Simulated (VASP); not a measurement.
# Ta2S2N in VASP: density of states with PBE+D3(BJ)

Aim: the density of states of Ta2S2N with PBE+D3(BJ).

Program: VASP 6.6.1. These are calculated values, not measurements. Logs are shortened: lines on timing, memory, paths and dates and some standing lists are left out, and cuts for length are marked.

## Step 1: Starting point

The cell holds a slab with vacuum, 5 atoms: a = 3.283 Å, b = 3.283 Å, c = 36.371 Å, α = 90.00°, β = 90.00°, γ = 120.00°.

The cell was built by a generator and needn't be a form met in nature.

## Step 2: Density of states, PBE+D3(BJ)

POSCAR

```
Ta2S2N
1.0
    3.2833534196      0.0000000000      0.0000000000
   -1.6416767098      2.8434674710      0.0000000000
    0.0000000000      0.0000000000     36.3714314288
Ta N S
2 1 2
Direct
    0.3333333333      0.6666666667      0.4987059100
    0.6666666667      0.3333333333      0.4360937023
    0.0000000000      0.0000000000      0.4673998062
    0.6666666667      0.3333333333      0.5424360074
    0.3333333333      0.6666666667      0.3923636049
```

INCAR.step1

```
SYSTEM = Ta2S2N
PREC     = Accurate       ! precision mode
ENCUT    = 520            ! plane-wave cutoff, eV
EDIFF    = 1E-6           ! SCF threshold, eV
ISMEAR   = 0              ! smearing method
SIGMA    = 0.1            ! smearing width, eV
LREAL    = .False.        ! projectors in reciprocal space
LASPH    = .True.         ! aspherical terms in the spheres
NELM     = 100            ! most SCF steps
ALGO     = Fast           ! electronic algorithm
ISIF     = 2              ! what is computed and relaxed
LWAVE    = .False.        ! write WAVECAR
LCHARG   = .True.         ! write CHGCAR
LMAXMIX  = 4              ! l up to which the mixer works
LDIPOL   = .True.       
IDIPOL   = 3            
DIPOL    = 0.5 0.5 0.467
GGA      = PE             ! functional
IVDW     = 12             ! dispersion correction
NBANDS   = 28             ! bands
```

KPOINTS.step1

```
regular mesh
0
Gamma
  12 12 1
  0 0 0
```

INCAR.step2

```
SYSTEM = Ta2S2N
PREC     = Accurate       ! precision mode
ENCUT    = 520            ! plane-wave cutoff, eV
EDIFF    = 1E-6           ! SCF threshold, eV
ISMEAR   = -5             ! smearing method
SIGMA    = 0.1            ! smearing width, eV
LREAL    = .False.        ! projectors in reciprocal space
LASPH    = .True.         ! aspherical terms in the spheres
NELM     = 100            ! most SCF steps
ALGO     = Fast           ! electronic algorithm
ISIF     = 2              ! what is computed and relaxed
LWAVE    = .False.        ! write WAVECAR
LCHARG   = .False.        ! write CHGCAR
LMAXMIX  = 4              ! l up to which the mixer works
LDIPOL   = .True.       
IDIPOL   = 3            
DIPOL    = 0.5 0.5 0.467
GGA      = PE             ! functional
IVDW     = 12             ! dispersion correction
LORBIT   = 11             ! projections on sites
NBANDS   = 28             ! bands
NEDOS    = 1001           ! points of the DOS
ICHARG   = 11             ! starting density
```

KPOINTS.step2

```
regular mesh
0
Gamma
  18 18 1
  0 0 0
```

Potentials or basis: VASP PAW PBE potentials, release 64 (Ta_pv, N, S).

On the command line:

```console
$ cat potpaw_PBE.64/Ta_pv/POTCAR potpaw_PBE.64/N/POTCAR potpaw_PBE.64/S/POTCAR > POTCAR
$ cp INCAR.step1 INCAR
$ cp KPOINTS.step1 KPOINTS
$ mpirun -np 1 vasp_std > vasp.out
$ cp INCAR.step2 INCAR
$ cp KPOINTS.step2 KPOINTS
$ mpirun -np 1 vasp_std > vasp.out
```

OUTCAR:

```text
SYSTEM = Ta2S2N
   PREC = Accurate
   ENCUT = 520
   EDIFF = 1E-6
   ISMEAR = -5
   LREAL = .False.
   LASPH = .True.
   NELM = 100
   ISIF = 2
   GGA = PE
   IVDW = 12
   LORBIT = 11
   ICHARG = 11
 IVDW          = 12

 ion  position               nearest neighbor table
   1  0.333  0.667  0.499-   3 2.21   3 2.21   3 2.21   4 2.47   4 2.47   4 2.47   2 2.96   2 2.96
                             2 2.96
   2  0.667  0.333  0.436-   3 2.21   3 2.21   3 2.21   5 2.47   5 2.47   5 2.47   1 2.96   1 2.96
                             1 2.96
   3  0.000  0.000  0.467-   1 2.21   1 2.21   1 2.21   2 2.21   2 2.21   2 2.21
   4  0.667  0.333  0.542-   1 2.47   1 2.47   1 2.47
   5  0.333  0.667  0.392-   2 2.47   2 2.47   2 2.47

  LATTYP: Found a hexagonal cell.
 ALAT       =     3.2833534196
 C/A-ratio  =    11.0775255602

  Lattice vectors:

 A1 = (   3.2833534196,   0.0000000000,   0.0000000000)
 A2 = (  -1.6416767098,   2.8434674710,   0.0000000000)
 A3 = (   0.0000000000,   0.0000000000,  36.3714314288)

Analysis of symmetry for initial positions (statically):
=====================================================================
 Subroutine PRICEL returns:
 Original cell was already a primitive cell.

 Routine SETGRP: Setting up the symmetry group for a
 hexagonal supercell.

 Subroutine GETGRP returns: Found 12 space group operations
 (whereof  6 operations were pure point group operations)
 out of a pool of 24 trial point group operations.

The static configuration has the point symmetry C_3v.
 The point group associated with its full space group is D_3d.

Analysis of symmetry for dynamics (positions and initial velocities):
=====================================================================
 Subroutine PRICEL returns:
 Original cell was already a primitive cell.

 Routine SETGRP: Setting up the symmetry group for a
 hexagonal supercell.

 Subroutine GETGRP returns: Found 12 space group operations
 (whereof  6 operations were pure point group operations)
 out of a pool of 24 trial point group operations.

The dynamic configuration has the point symmetry C_3v.
 The point group associated with its full space group is D_3d.

 Subroutine INISYM returns: Found 12 space group operations
 (whereof  6 operations are pure point group operations),
 and found     1 'primitive' translations

----------------------------------------------------------------------------------------

                                     Primitive cell

  volume of cell :     339.5676

  direct lattice vectors                    reciprocal lattice vectors
[... 116 lines left out ...]
  volume/ion in A,a.u.               =      67.91       458.30
  Fermi-wavevector in a.u.,A,eV,Ry     =   0.795770  1.503787  8.615889  0.633250
  Thomas-Fermi vector in A             =   1.902163
   LORBIT       =     11    0 simple, 1 ext, 2 COOP (PROOUT), +10 PAW based schemes
   GGA     = PE    functional components
   LHFCALC =     F    Hartree Fock is set to
   AEXX    =    0.0000 exact exchange contribution
   IVDW    =    12    specifies the selected vdW correction
   LEPSILON=     F    determine dielectric tensor
   LRPA    =     F    only Hartree local field effects (RPA)
 non-spin polarized calculation
 RMM-DIIS sequential band-by-band and
 Fermi weights with tetrahedron method with Bloechl corrections
  energy-cutoff  :      520.00
  volume of cell :      339.57
 maximum number of plane-waves:      9228

 number of electron      38.9999993 magnetization

 dipolmoment           0.000000      0.000000     -0.000274 electrons x Angstroem

 Free energy of the ion-electron system (eV)
  ---------------------------------------------------
  ext. energy  EPLUGINS =         0.00000000
  ---------------------------------------------------
  free energy    TOTEN  =       -45.34498446 eV

  energy without entropy =      -45.34498446  energy(sigma->0) =      -45.34498446

 E-fermi :  -2.3231     XC(G=0):  -2.9152

 val. band max:       -2.2522056200   @ k =   0.2222  -0.0000   0.0000
 cond. band min:      -2.3296835335   @ k =   0.1111  -0.0000   0.0000
 fundamental gap:     -0.0774779136
 Fermi energy:        -2.3231261658

 k-point     1 :       0.0000    0.0000    0.0000
  band No.  band energies     occupation
      1     -38.2504      2.00000
      2     -37.8865      2.00000
      3     -37.8865      2.00000
      4     -37.7882      2.00000
      5     -37.7882      2.00000
      6     -37.7029      2.00000
[... 733 lines left out ...]
     27       2.7215      0.00000
     28       2.8565      0.00000

 [... further k-points ...]

------------------------ aborting loop because EDIFF is reached ----------------------------------------

 vacuum level on the upper side and lower side of the slab       (xc-potential included)        -0.048        -0.045

 Edisp (eV)   -1.72578

 E8    (eV) :    -0.8008

  FORCE on cell =-STRESS in cart. coord.  units (eV):
  Direction    XX          YY          ZZ          XY          YZ          ZX
  --------------------------------------------------------------------------------------
  -------------------------------------------------------------------------------------
  Total       0.07846     0.07846     0.05110     0.00000     0.00000     0.00000
  in kB       0.37021     0.37021     0.24108     0.00000     0.00000     0.00000
  external pressure =        0.33 kB  Pullay stress =        0.00 kB

 VOLUME and BASIS-vectors are now :
 -----------------------------------------------------------------------------
  energy-cutoff  :      520.00
  volume of cell :      339.57
      direct lattice vectors                 reciprocal lattice vectors
     3.283353420  0.000000000  0.000000000     0.304566665  0.175841646  0.000000000
    -1.641676710  2.843467471  0.000000000     0.000000000  0.351683292  0.000000000
     0.000000000  0.000000000 36.371431429     0.000000000  0.000000000  0.027494106

 POSITION                                       TOTAL-FORCE (eV/Angst)
 -----------------------------------------------------------------------------------
     -0.00000      1.89564     18.13865         0.000000      0.000000      0.007258
      1.64168      0.94782     15.86135        -0.000000     -0.000000     -0.007258
      0.00000      0.00000     17.00000         0.000000      0.000000     -0.000000
      1.64168      0.94782     19.72917         0.000000      0.000000      0.009204
     -0.00000      1.89564     14.27083         0.000000     -0.000000     -0.009204
 -----------------------------------------------------------------------------------
    total drift:                                0.000000     -0.000000     -0.038289

  FREE ENERGIE OF THE ION-ELECTRON SYSTEM (eV)
  ---------------------------------------------------
  free  energy   TOTEN  =       -47.0707617258 eV

  energy  without entropy=      -47.0707617258  energy(sigma->0) =      -47.07076173

 vacuum level on the upper side and lower side of the slab         2.654         2.657

 total charge

# of ion       s       p       d       tot
------------------------------------------
    1        0.294   6.220   2.373   8.887
    2        0.294   6.220   2.373   8.887
    3        1.242   2.487   0.000   3.729
    4        1.354   2.401   0.000   3.754
    5        1.354   2.401   0.000   3.754
--------------------------------------------------
tot          4.537  19.728   4.747  29.012
```

OSZICAR.step1:

```text
N       E                     dE             d eps       ncg     rms          rms(c)
DAV:   1     0.299628503502E+03    0.29963E+03   -0.18002E+04  1296   0.106E+03
DAV:   2    -0.139730068156E+02   -0.31360E+03   -0.30508E+03  1424   0.249E+02
DAV:   3    -0.487032803846E+02   -0.34730E+02   -0.34269E+02  1384   0.797E+01
DAV:   4    -0.497340379845E+02   -0.10308E+01   -0.10217E+01  1384   0.153E+01
[... 13 lines left out ...]
RMM:  18    -0.453497797269E+02   -0.22383E-04   -0.24979E-06  1052   0.535E-03    0.528E-03
RMM:  19    -0.453498116343E+02   -0.31907E-04   -0.10310E-06   976   0.385E-03    0.199E-03
RMM:  20    -0.453498217134E+02   -0.10079E-04   -0.58761E-07   863   0.219E-03    0.243E-03
RMM:  21    -0.453498316959E+02   -0.99825E-05   -0.30031E-07   649   0.160E-03    0.895E-04
RMM:  22    -0.453498322899E+02   -0.59400E-06   -0.48743E-08   521   0.114E-03
   1 F= -.47075610E+02 E0= -.47072982E+02  d E =-.525563E-02
```

Wall time 5.3 min (1 thread of Intel Xeon 6975P-C (Granite Rapids), shared host); peak memory 0.59 GiB.

What came out:

```yaml
Valence_electrons_inside_the_program's_atomic_spheres: Ta 8.89; N 3.73; S 3.75
Dispersion_energy_per_atom: -0.345 eV
```

States per cell in windows of 1 eV (zero at the Fermi level; states under -8 eV left out):
```
from (eV)  total  Ta1_d  Ta2_d  N3_p  S4_p  S5_p  Ta1_p
     -8.0   1.94   0.16   0.16  0.56  0.03  0.03   0.03
     -7.0   3.47   0.37   0.37  1.26  0.05  0.05   0.07
     -6.0   2.82   0.25   0.25  0.12  0.40  0.40   0.05
     -5.0   2.54   0.27   0.27  0.07  0.37  0.37   0.03
     -4.0   4.16   0.32   0.32  0.14  0.75  0.75   0.05
     -3.0   3.04   0.34   0.34  0.10  0.53  0.53   0.03
     -2.0   1.48   0.29   0.29  0.06  0.16  0.16   0.01
     -1.0   1.14   0.27   0.27  0.05  0.10  0.10   0.00
      0.0   1.61   0.44   0.44  0.12  0.07  0.07   0.00
      1.0   3.58   1.13   1.13  0.27  0.08  0.08   0.00
      2.0   4.19   1.34   1.34  0.12  0.18  0.18   0.01
      3.0   3.31   0.92   0.92  0.06  0.11  0.11   0.02
      4.0   2.48   0.52   0.52  0.10  0.06  0.06   0.03
      5.0   2.16   0.38   0.38  0.11  0.06  0.06   0.03
      6.0   0.00   0.00   0.00  0.00  0.00  0.00   0.00
```

Caveat: tetrahedron occupations give inexact forces and stress in metals. Spin-orbit coupling is left out, which matters for the levels of Ta.
